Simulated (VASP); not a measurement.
Runs of VASP 6.6.1 on Ni5C2. The cell holds a slab with vacuum, 7 atoms: a = 2.492 Å, b = 2.492 Å, c = 23.086 Å, α = 90.00°, β = 90.00°, γ = 120.00°. The cell was built by a generator and needn't be a form met in nature.

```csv
level,gap on the mesh (eV),moment (μB),largest force (eV/Å)
optB86b-vdW,none,2.80,(c)
optB88-vdW,none,2.71,1.17
rev-vdW-DF2,none,2.78,(b)
vdW-DF2,none,(a),1.39
vdW-DF,none,2.75,1.22
```

Alike in all rows: task single point; potentials or basis VASP PAW PBE potentials, release 64 (Ni, C); spin collinear, ferromagnetic start; cell as given; k mesh 12 × 12 × 1; cutoff (eV) 520; smearing fermi-dirac 0.05 eV.

Q: Estimate the missing entries.

A: (a) 2.62; (b) 1.09; (c) 1.10.

Caveats: the PAW data sets were made with another functional, which shifts forces and pressure a little.

A gap of «none» marks a metal or a gap under the smearing width.

Timing: 5 timed runs behind this (inputs of 7 atoms) took 12 to 20 min of wall time each (median 16 min), on one MPI rank of Intel Xeon Platinum 8488C (Sapphire Rapids). The hosts were shared, so the times are rough.
